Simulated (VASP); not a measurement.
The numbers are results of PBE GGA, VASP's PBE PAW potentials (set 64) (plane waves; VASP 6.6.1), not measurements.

A VASP calculation is set up with these files.

File POSCAR:
```
Al, (111) planes slid
1
    2.8637820000     0.0000000000     0.0000000000
   -1.4318910000     2.4801080000     0.0000000000
   -1.4318910000    -0.8267030000    21.0444170000
Al
9
Direct
  0.0000670000   0.0000330000   0.0001000000
  0.7408070000   0.3704040000   0.1112110000
  0.4815480000   0.7407740000   0.2223220000
  1.2222890000   1.1111440000   0.3334330000
  0.9630300000   0.4815150000   0.4445440000
  0.7037700000   0.8518850000   0.5556560000
  1.4445110000   1.2222560000   0.6667670000
  1.1852520000   0.5926260000   0.7778780000
  0.9259930000   0.9629960000   0.8889890000
```

KPOINTS:
```
Automatic
0
gamma
  14 14 2
0 0 0
```

### INCAR
```
SYSTEM = Al, (111) planes slid
PREC = Normal
ENCUT = 400
EDIFF = 1E-5
NELM = 100
ALGO = Normal
LREAL = Auto
LASPH = .TRUE.
ISMEAR = 1
SIGMA = 0.1
GGA = PE
LWAVE = .TRUE.
LCHARG = .FALSE.
NELMIN = 4
SYMPREC = 1E-4
IBRION = 2
ISIF = 2
NSW = 40
EDIFFG = -0.03
```

POTCAR, in this order: Al (PBE.64 set). Program: vasp_std.

What VASP printed:

File OSZICAR:
```
...
DAV:   4    -0.333578349251E+02   -0.11028E+00   -0.10422E+00  4994   0.349E+00
DAV:   5    -0.333639224998E+02   -0.60876E-02   -0.54628E-02  5036   0.499E-01    0.396E+00
DAV:   6    -0.332860973161E+02    0.77825E-01   -0.60102E-01  5160   0.319E+00    0.240E+00
DAV:   7    -0.336837479437E+02   -0.39765E+00   -0.56669E+00  4798   0.935E+00    0.230E+00
DAV:   8    -0.331450623047E+02    0.53869E+00   -0.31343E+00  5044   0.707E+00    0.244E-01
DAV:   9    -0.331562340370E+02   -0.11172E-01   -0.14420E-01  4708   0.181E+00    0.357E-01
DAV:  10    -0.331564468923E+02   -0.21286E-03   -0.80322E-03  4812   0.375E-01    0.310E-01
DAV:  11    -0.331563849395E+02    0.61953E-04   -0.31596E-03  4924   0.114E-01    0.248E-01
DAV:  12    -0.331560327547E+02    0.35218E-03   -0.27206E-03  5098   0.201E-01    0.617E-02
DAV:  13    -0.331559828996E+02    0.49855E-04   -0.85620E-04  5014   0.123E-01    0.522E-02
DAV:  14    -0.331560020552E+02   -0.19156E-04   -0.18248E-04  3568   0.336E-02    0.488E-02
DAV:  15    -0.331560127151E+02   -0.10660E-04   -0.10811E-04  2398   0.113E-02    0.422E-02
DAV:  16    -0.331560190412E+02   -0.63261E-05   -0.80559E-05  2266   0.868E-03
   1 F= -.33156019E+02 E0= -.33155910E+02  d E =-.331560E+02
       N       E                     dE             d eps       ncg     rms          rms(c)
DAV:   1    -0.334150365569E+02   -0.25902E+00   -0.47081E+00  4098   0.117E+01    0.740E-01
DAV:   2    -0.334032700086E+02    0.11767E-01   -0.28258E-01  4226   0.320E+00    0.499E-01
DAV:   3    -0.334040935022E+02   -0.82349E-03   -0.35244E-02  5232   0.801E-01    0.358E-01
DAV:   4    -0.334057204843E+02   -0.16270E-02   -0.44309E-02  4740   0.825E-01    0.248E-01
DAV:   5    -0.334031727518E+02    0.25477E-02   -0.17374E-02  5048   0.572E-01    0.866E-02
DAV:   6    -0.334032649530E+02   -0.92201E-04   -0.13263E-03  4592   0.190E-01    0.434E-02
DAV:   7    -0.334032668976E+02   -0.19445E-05   -0.75733E-05  4326   0.370E-02
   2 F= -.33403267E+02 E0= -.33403169E+02  d E =-.247248E+00
       N       E                     dE             d eps       ncg     rms          rms(c)
DAV:   1    -0.334137759269E+02   -0.10511E-01   -0.34878E-01  4088   0.312E+00    0.213E-01
DAV:   2    -0.334131459028E+02    0.63002E-03   -0.24994E-02  4368   0.911E-01    0.120E-01
DAV:   3    -0.334141470354E+02   -0.10011E-02   -0.19347E-02  4906   0.617E-01    0.126E-01
DAV:   4    -0.334127041543E+02    0.14429E-02   -0.10491E-02  5240   0.451E-01    0.589E-02
DAV:   5    -0.334127048595E+02   -0.70525E-06   -0.69521E-04  4508   0.128E-01    0.313E-02
DAV:   6    -0.334127040449E+02    0.81459E-06   -0.39621E-05  4028   0.361E-02
   3 F= -.33412704E+02 E0= -.33412567E+02  d E =-.256685E+00
       N       E                     dE             d eps       ncg     rms          rms(c)
DAV:   1    -0.334289809512E+02   -0.16276E-01   -0.14370E-01  4456   0.217E+00    0.153E-01
DAV:   2    -0.334295576674E+02   -0.57672E-03   -0.24570E-02  5008   0.782E-01    0.135E-01
DAV:   3    -0.334292059979E+02    0.35167E-03   -0.23485E-02  4818   0.673E-01    0.885E-02
DAV:   4    -0.334283974486E+02    0.80855E-03   -0.51736E-03  4988   0.335E-01    0.640E-02
DAV:   5    -0.334284178327E+02   -0.20384E-04   -0.25320E-04  4658   0.917E-02    0.434E-02
DAV:   6    -0.334284140340E+02    0.37987E-05   -0.20258E-05  2914   0.240E-02
   4 F= -.33428414E+02 E0= -.33428270E+02  d E =-.157100E-01
       N       E                     dE             d eps       ncg     rms          rms(c)
DAV:   1    -0.334535633825E+02   -0.25146E-01   -0.12921E+00  4482   0.649E+00    0.459E-01
DAV:   2    -0.334557547076E+02   -0.21913E-02   -0.19373E-01  5002   0.222E+00    0.377E-01
DAV:   3    -0.334560333769E+02   -0.27867E-03   -0.18539E-01  4824   0.188E+00    0.263E-01
DAV:   4    -0.334483340385E+02    0.76993E-02   -0.49938E-02  5028   0.102E+00    0.179E-01
DAV:   5    -0.334485149471E+02   -0.18091E-03   -0.23359E-03  4744   0.275E-01    0.120E-01
DAV:   6    -0.334484838251E+02    0.31122E-04   -0.24052E-04  5094   0.790E-02    0.453E-02
DAV:   7    -0.334484743978E+02    0.94274E-05   -0.11437E-04  4726   0.507E-02    0.753E-03
DAV:   8    -0.334484743855E+02    0.12205E-07   -0.76053E-06  2360   0.177E-02
   5 F= -.33448474E+02 E0= -.33448312E+02  d E =-.357703E-01
       N       E                     dE             d eps       ncg     rms          rms(c)
DAV:   1    -0.334572923677E+02   -0.88180E-02   -0.16209E-01  4474   0.242E+00    0.205E-01
DAV:   2    -0.334616133345E+02   -0.43210E-02   -0.56229E-02  5248   0.110E+00    0.205E-01
DAV:   3    -0.334572331567E+02    0.43802E-02   -0.53532E-02  4668   0.996E-01    0.772E-02
DAV:   4    -0.334568069468E+02    0.42621E-03   -0.37375E-03  4792   0.314E-01    0.895E-02
DAV:   5    -0.334568344743E+02   -0.27528E-04   -0.31214E-04  5002   0.104E-01    0.651E-02
DAV:   6    -0.334568327769E+02    0.16974E-05   -0.18956E-05  2920   0.194E-02
   6 F= -.33456833E+02 E0= -.33456641E+02  d E =-.835839E-02
       N       E                     dE             d eps       ncg     rms          rms(c)
DAV:   1    -0.334626528840E+02   -0.58184E-02   -0.40484E-01  4470   0.383E+00    0.322E-01
DAV:   2    -0.334722314435E+02   -0.95786E-02   -0.13026E-01  5188   0.168E+00    0.315E-01
DAV:   3    -0.334625560542E+02    0.96754E-02   -0.12602E-01  4794   0.153E+00    0.123E-01
DAV:   4    -0.334614540764E+02    0.11020E-02   -0.94114E-03  4860   0.495E-01    0.142E-01
DAV:   5    -0.334615214343E+02   -0.67358E-04   -0.75817E-04  4962   0.163E-01    0.102E-01
DAV:   6    -0.334615173067E+02    0.41276E-05   -0.48891E-05  4058   0.315E-02
   7 F= -.33461517E+02 E0= -.33461290E+02  d E =-.130429E-01
       N       E                     dE             d eps       ncg     rms          rms(c)
DAV:   1    -0.334661219384E+02   -0.46005E-02   -0.85512E-02  4410   0.189E+00    0.159E-01
DAV:   2    -0.334716546457E+02   -0.55327E-02   -0.60471E-02  5038   0.111E+00    0.210E-01
DAV:   3    -0.334658890588E+02    0.57656E-02   -0.51307E-02  4784   0.978E-01    0.625E-02
DAV:   4    -0.334658027715E+02    0.86287E-04   -0.17530E-03  4602   0.239E-01    0.895E-02
DAV:   5    -0.334658185488E+02   -0.15777E-04   -0.16368E-04  5044   0.759E-02    0.664E-02
DAV:   6    -0.334658169490E+02    0.15999E-05   -0.44872E-06  2646   0.122E-02
   8 F= -.33465817E+02 E0= -.33465589E+02  d E =-.429964E-02
       N       E                     dE             d eps       ncg     rms          rms(c)
DAV:   1    -0.334721991785E+02   -0.63806E-02   -0.52762E-01  4438   0.469E+00    0.419E-01
DAV:   2    -0.334996744692E+02   -0.27475E-01   -0.31767E-01  5134   0.255E+00    0.471E-01
DAV:   3    -0.334715135676E+02    0.28161E-01   -0.28643E-01  4816   0.231E+00    0.146E-01
DAV:   4    -0.334705305438E+02    0.98302E-03   -0.12658E-02  4664   0.620E-01    0.208E-01
DAV:   5    -0.334706499961E+02   -0.11945E-03   -0.12156E-03  4944   0.207E-01    0.152E-01
DAV:   6    -0.334706376884E+02    0.12308E-04   -0.46631E-05  4306   0.335E-02    0.131E-01
DAV:   7    -0.334706314123E+02    0.62761E-05   -0.77510E-05  4782   0.467E-02
   9 F= -.33470631E+02 E0= -.33470378E+02  d E =-.911411E-02
       N       E                     dE             d eps       ncg     rms          rms(c)
DAV:   1    -0.334725230916E+02   -0.18854E-02   -0.12429E-01  4376   0.196E+00    0.142E-01
DAV:   2    -0.334726374854E+02   -0.11439E-03   -0.17837E-02  4916   0.691E-01    0.137E-01
DAV:   3    -0.334724815491E+02    0.15594E-03   -0.13641E-02  4870   0.524E-01    0.778E-02
DAV:   4    -0.334720344583E+02    0.44709E-03   -0.42059E-03  4896   0.294E-01    0.685E-02
DAV:   5    -0.334720384761E+02   -0.40178E-05   -0.21923E-04  4468   0.840E-02    0.245E-02
DAV:   6    -0.334720317522E+02    0.67239E-05   -0.58242E-05  3990   0.361E-02
  10 F= -.33472032E+02 E0= -.33471768E+02  d E =-.140034E-02
```

**OUTCAR**
```
------------------------ aborting loop because EDIFF is reached ----------------------------------------
  FORCE on cell =-STRESS in cart. coord.  units (eV):
  Direction    XX          YY          ZZ          XY          YZ          ZX
  --------------------------------------------------------------------------------------
  Total        0.1266803      0.1266803      2.0112341      0.0000000     -0.0000000      0.0000000
  in kB        1.3579133      1.3579134     21.5588585      0.0000000     -0.0000003      0.0000000
  external PRESSURE =       8.0915617 kB  Pullay stress =       0.0000000 kB
  volume of cell :      149.47
      direct lattice vectors                 reciprocal lattice vectors
     2.863782000  0.000000000  0.000000000     0.349188590  0.201604124  0.031679031
    -1.431891000  2.480108000  0.000000000     0.000000000  0.403208247  0.015839520
    -1.431891000 -0.826703000 21.044417000     0.000000000  0.000000000  0.047518541
 POSITION                                       TOTAL-FORCE (eV/Angst)
 -----------------------------------------------------------------------------------
      0.00000     -0.00000      0.18418        -0.000000      0.000000     -0.017213
      1.43189      0.82670      2.48787         0.000000     -0.000000      0.000407
     -0.00000      1.65341      4.77760        -0.000000     -0.000000      0.008689
      0.00000     -0.00000      7.06426         0.000000      0.000000     -0.010058
      1.43189      0.82670      9.35517         0.000000     -0.000000      0.000000
     -0.00000      1.65340     11.64610         0.000000     -0.000000      0.010058
     -0.00000      0.00000     13.93276         0.000000      0.000000     -0.008689
     -1.43189      0.82670     16.22249         0.000000      0.000000     -0.000407
      0.00000      1.65340     18.52618         0.000000     -0.000000      0.017213
 -----------------------------------------------------------------------------------
    total drift:                               -0.000005      0.000019     -0.000185
  FREE ENERGIE OF THE ION-ELECTRON SYSTEM (eV)
  ---------------------------------------------------
  free  energy   TOTEN  =       -33.4720317522 eV

  energy  without entropy=      -33.4712392219  energy(sigma->0) =      -33.47176758

 reached required accuracy - stopping structural energy minimisation
```
(Selected blocks of OUTCAR.)

File CONTCAR:
```
Al, (111) planes slid
   1.00000000000000
     2.8637820000000000    0.0000000000000000    0.0000000000000000
    -1.4318910000000000    2.4801080000000000    0.0000000000000000
    -1.4318910000000000   -0.8267030000000000   21.0444169999999993
  Al
     9
Direct
     0.0058349952714894    0.0029169976357460    0.0087519929072354
     0.7454795779368583    0.3727402889684314    0.1182198669052899
     0.4846831908970599    0.7423415954485335    0.2270247863455934
     0.2237893591236794    0.1118941795618409    0.3356835386855132
     0.9630300000000034    0.4815150000000017    0.4445440000000005
     0.7022696408763229    0.8511348204381649    0.5534054613144854
     0.4413758091029352    0.2206884045514699    0.6620642136544053
     0.1805794220631367    0.5902897110315719    0.7708691330947085
     0.9202250047285101    0.9601120023642530    0.8803370070927703
```

OUTCAR:
```
 val. band max:        7.9113056234   @ k =   0.2143   0.4286   0.5000

 cond. band min:       7.9235490964   @ k =   0.2143   0.3571   0.5000


 Fermi energy:         7.9118790747

 k-point     1 :       0.0000    0.0000    0.0000
  band No.  band energies     occupation
      1      -3.2583      2.00000
      2      -2.9840      2.00000
      3      -2.7450      2.00000
      4      -1.9657      2.00000
      5      -1.6876      2.00000
      6      -0.2991      2.00000
      7      -0.0402      2.00000
      8       1.9965      2.00000
      9       2.2165      2.00000
     10       4.8669      2.00000
     11       5.0870      2.00000
     12       8.3586     -0.00000
     13       8.4712     -0.00000
     14      12.3462      0.00000
     15      12.3762      0.00000
     16      16.6152      0.00000
     17      16.7736      0.00000
     18      18.5426      0.00000

 k-point     2 :       0.0714   -0.0000   -0.0000
  band No.  band energies     occupation
      1      -3.1352      2.00000
      2      -2.8641      2.00000
      3      -2.6188      2.00000
      4      -1.8554      2.00000
      5      -1.5533      2.00000
      6      -0.2068      2.00000
      7       0.1093      2.00000
      8       2.0617      2.00000
      9       2.3886      2.00000
     10       4.9068      2.00000
     11       5.2784      2.00000
     12       8.3387     -0.00000
     13       8.7084     -0.00000
     14      12.2460      0.00000
     15      12.6509      0.00000
     16      16.2818      0.00000
     17      16.3356      0.00000
     18      16.4998      0.00000

 k-point     3 :       0.1429    0.0000   -0.0000
  band No.  band energies     occupation
      1      -2.7665      2.00000
      2      -2.5043      2.00000
      3      -2.2413      2.00000
      4      -1.5199      2.00000
      5      -1.1558      2.00000
      6       0.0909      2.00000
      7       0.5357      2.00000
      8       2.3149      2.00000
      9       2.8452      2.00000
...
```

The cell is a supercell, built from Al (fcc), with the (111) planes slid so that at one boundary the atoms of two neighbouring planes sit directly on top of each other. This stacking is unstable and is held only by symmetry: the planes relax along their normal, in a fixed cell, and can't slide back. VASP warned that the highest band is occupied, so more bands are needed.
